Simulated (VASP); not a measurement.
Method: PBE GGA, VASP's PBE PAW potentials (set 64) (plane waves; VASP).

A VASP calculation is set up with these files.

KPOINTS:
```
Automatic mesh
0
gamma
  8 8 8
```

INCAR:
```
SYSTEM  =  Sb
PREC  =  Accurate; ENCUT  =  480; LREAL  =  .False.
LASPH  =  .True.
EDIFF  =  1E-7; NELM  =  100; ALGO  =  Normal
LMAXMIX  =  4
ISMEAR  =  0; SIGMA  =  0.05
GGA  =  PE
ISIF  =  2
LWAVE  =  .False.; LCHARG  =  .False.
```

File POSCAR:
```
Sb
1
    4.0212792287    -2.1929255118    -0.0018902848
    4.0212792287     2.1929255118    -0.0018902848
    2.8271045841     0.0000000000     3.6037605974
Sb
2
Direct
  0.2524659433   0.2524659433   0.1774876077
  0.7670352681   0.7670352681   0.7670352681
```

POTCAR, in this order: Sb (PBE.64 set). Program: vasp_std.

Output

**OSZICAR**
```
       N       E                     dE             d eps       ncg     rms          rms(c)
DAV:   1     0.360234322495E+02    0.36023E+02   -0.35073E+03  2700   0.816E+02
DAV:   2    -0.679738102142E+01   -0.42821E+02   -0.41817E+02  3789   0.120E+02
DAV:   3    -0.821659631751E+01   -0.14192E+01   -0.14092E+01  3274   0.273E+01
DAV:   4    -0.822798404312E+01   -0.11388E-01   -0.11382E-01  3200   0.286E+00
DAV:   5    -0.822809231123E+01   -0.10827E-03   -0.10827E-03  3193   0.285E-01    0.293E+00
DAV:   6    -0.822466650383E+01    0.34258E-02   -0.38152E-03  3051   0.486E-01    0.178E+00
DAV:   7    -0.822310890136E+01    0.15576E-02   -0.89429E-03  2866   0.750E-01    0.769E-02
DAV:   8    -0.822321297341E+01   -0.10407E-03   -0.45239E-04  2836   0.159E-01    0.266E-02
DAV:   9    -0.822324729986E+01   -0.34326E-04   -0.58416E-05  3006   0.581E-02    0.973E-03
DAV:  10    -0.822324822693E+01   -0.92707E-06   -0.79793E-06  3104   0.182E-02    0.230E-03
DAV:  11    -0.822324819471E+01    0.32224E-07   -0.81451E-07  2892   0.701E-03
   1 F= -.82232482E+01 E0= -.82231967E+01  d E =-.103010E-03
```

File OUTCAR:
```
------------------------ aborting loop because EDIFF is reached ----------------------------------------
  FORCE on cell =-STRESS in cart. coord.  units (eV):
  Direction    XX          YY          ZZ          XY          YZ          ZX
  --------------------------------------------------------------------------------------
  Total       -0.0482090      0.8827370      0.7527583      0.0000000      0.0000000      0.8144049
  in kB       -1.2147991     22.2437369     18.9684559      0.0000000      0.0000000     20.5218637
  external PRESSURE =      13.3324646 kB  Pullay stress =       0.0000000 kB
  volume of cell :       63.58
      direct lattice vectors                 reciprocal lattice vectors
     4.021279229 -2.192925512 -0.001890285     0.124292708 -0.228005921 -0.097506057
     4.021279229  2.192925512 -0.001890285     0.124292708  0.228005921 -0.097506057
     2.827104584  0.000000000  3.603760597     0.000130391  0.000000000  0.277385621
 POSITION                                       TOTAL-FORCE (eV/Angst)
 -----------------------------------------------------------------------------------
      2.53225      0.00000      0.63867         0.373213      0.000000      0.644539
      8.33741      0.00000      2.76131        -0.373213      0.000000     -0.644539
 -----------------------------------------------------------------------------------
    total drift:                                0.000000      0.000000     -0.000000
  FREE ENERGIE OF THE ION-ELECTRON SYSTEM (eV)
  ---------------------------------------------------
  free  energy   TOTEN  =        -8.2232481947 eV

  energy  without entropy=       -8.2231451852  energy(sigma->0) =       -8.22319669
```
(Selected blocks of OUTCAR.)

The compound is Sb in the a7 structure. This cell was strained or had an atom moved on purpose.
